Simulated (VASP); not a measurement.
Method: PBE GGA, VASP's PBE PAW potentials (set 64) (plane waves; VASP).

A VASP calculation is set up with these files.

### INCAR
```
! general
SYSTEM  = Sn
PREC    = Accurate
ENCUT   = 400
LREAL   = .FALSE.
LASPH   = .TRUE.

! electronic loop
EDIFF   = 1E-6
NELM    = 100
ALGO    = Normal
LMAXMIX = 4

! smearing
ISMEAR  = -1
SIGMA   = 0.5

! functional
GGA     = PE

! ions
ISIF    = 2

! output
LWAVE   = .FALSE.
LCHARG  = .FALSE.
```

POSCAR:
```
Sn
6.4890
  0.0000000000   0.5000000000   0.5000000000
  0.5000000000   0.0000000000   0.5000000000
  0.5000000000   0.5000000000   0.0000000000
Sn
2
Direct
  0.0000000000   0.0000000000   0.0000000000
  0.2500000000   0.2500000000   0.2500000000
```

File KPOINTS:
```
Automatic mesh
0
Gamma
6 6 6
0 0 0
```

POTCAR, in this order: Sn_d (PBE.64 set). Program: vasp_std.

The resulting files:

### OSZICAR
```
       N       E                     dE             d eps       ncg     rms          rms(c)
DAV:   1     0.193637667649E+03    0.19364E+03   -0.13320E+04   576   0.194E+03
DAV:   2     0.104211193568E+02   -0.18322E+03   -0.18132E+03   582   0.404E+02
DAV:   3    -0.728572884150E+01   -0.17707E+02   -0.17590E+02   630   0.140E+02
DAV:   4    -0.786011160984E+01   -0.57438E+00   -0.57275E+00   656   0.278E+01
DAV:   5    -0.788188930918E+01   -0.21778E-01   -0.21773E-01   792   0.480E+00    0.313E+00
DAV:   6    -0.784397171781E+01    0.37918E-01   -0.26874E-02   690   0.229E+00    0.183E+00
DAV:   7    -0.782495885035E+01    0.19013E-01   -0.43187E-02   634   0.241E+00    0.159E-01
DAV:   8    -0.782620806029E+01   -0.12492E-02   -0.45419E-03   606   0.872E-01    0.547E-02
DAV:   9    -0.782648491576E+01   -0.27686E-03   -0.40139E-04   710   0.145E-01    0.164E-02
DAV:  10    -0.782649444053E+01   -0.95248E-05   -0.29729E-05   670   0.529E-02    0.517E-03
DAV:  11    -0.782649771057E+01   -0.32700E-05   -0.57401E-06   474   0.175E-02    0.134E-03
DAV:  12    -0.782649774289E+01   -0.32312E-07   -0.20624E-07   336   0.723E-03
   1 F= -.78264977E+01 E0= -.75335097E+01  d E =-.585976E+00
```

File OUTCAR:
```
------------------------ aborting loop because EDIFF is reached ----------------------------------------
  FORCE on cell =-STRESS in cart. coord.  units (eV):
  Direction    XX          YY          ZZ          XY          YZ          ZX
  --------------------------------------------------------------------------------------
  Total        1.8159780      1.8159780      1.8159780     -0.0000000     -0.0000000     -0.0000000
  in kB       42.5939427     42.5939427     42.5939427     -0.0000000     -0.0000000     -0.0000000
  external PRESSURE =      42.5939427 kB  Pullay stress =       0.0000000 kB
  volume of cell :       68.31
      direct lattice vectors                 reciprocal lattice vectors
     0.000000000  3.244500000  3.244500000    -0.154106950  0.154106950  0.154106950
     3.244500000  0.000000000  3.244500000     0.154106950 -0.154106950  0.154106950
     3.244500000  3.244500000  0.000000000     0.154106950  0.154106950 -0.154106950
 POSITION                                       TOTAL-FORCE (eV/Angst)
 -----------------------------------------------------------------------------------
      0.00000      0.00000      0.00000        -0.000000     -0.000000     -0.000000
      1.62225      1.62225      1.62225         0.000000      0.000000      0.000000
 -----------------------------------------------------------------------------------
    total drift:                                0.000000      0.000000      0.000000
  FREE ENERGIE OF THE ION-ELECTRON SYSTEM (eV)
  ---------------------------------------------------
  free  energy   TOTEN  =        -7.8264977429 eV

  energy  without entropy=       -7.2405217224  energy(sigma->0) =       -7.53350973
```
(Selected blocks of OUTCAR.)

File OUTCAR:
```
 val. band max:        5.6107808307   @ k =   0.5000   0.0000   0.0000

 cond. band min:       5.7013212719   @ k =   0.0000   0.0000   0.0000


 Fermi energy:         5.6290029722

 k-point     1 :       0.0000    0.0000    0.0000
  band No.  band energies     occupation
      1     -16.0724      2.00000
      2     -16.0724      2.00000
      3     -16.0724      2.00000
      4     -16.0114      2.00000
      5     -16.0114      2.00000
      6     -15.7027      2.00000
      7     -15.7027      2.00000
      8     -15.7027      2.00000
      9     -15.6931      2.00000
     10     -15.6931      2.00000
     11      -4.9908      2.00000
     12       4.9770      1.57304
     13       5.7013      0.92781
     14       5.7013      0.92781
     15       5.7013      0.92781
     16       7.7876      0.02632
     17       7.7876      0.02632
     18       7.7876      0.02632

 k-point     2 :       0.1667    0.0000    0.0000
  band No.  band energies     occupation
      1     -16.0884      2.00000
      2     -16.0884      2.00000
      3     -16.0659      2.00000
      4     -15.9879      2.00000
      5     -15.9879      2.00000
      6     -15.7325      2.00000
      7     -15.7325      2.00000
      8     -15.7109      2.00000
      9     -15.6678      2.00000
     10     -15.6678      2.00000
     11      -4.7241      2.00000
     12       2.8118      1.99288
     13       5.2597      1.35335
     14       5.2597      1.35335
     15       6.1766      0.50129
     16       8.3517      0.00860
     17       8.3517      0.00860
     18       8.9713      0.00250

 k-point     3 :       0.3333    0.0000    0.0000
  band No.  band energies     occupation
      1     -16.1041      2.00000
      2     -16.1041      2.00000
      3     -16.0524      2.00000
      4     -15.9597      2.00000
      5     -15.9597      2.00000
      6     -15.7557      2.00000
      7     -15.7557      2.00000
      8     -15.7278      2.00000
      9     -15.6512      2.00000
...
```

Unless said otherwise, spin-orbit coupling is left out, though it shifts the bands of the heavy elements here.

The compound is Sn in the diamond structure, grey tin, stable below 13 °C. The cell was not relaxed at this level. The run is one of a series of settings (ISMEAR = -1, SIGMA = 0.5 against the base run), some of them coarse on purpose. VASP warned that the highest band is occupied, so more bands are needed.
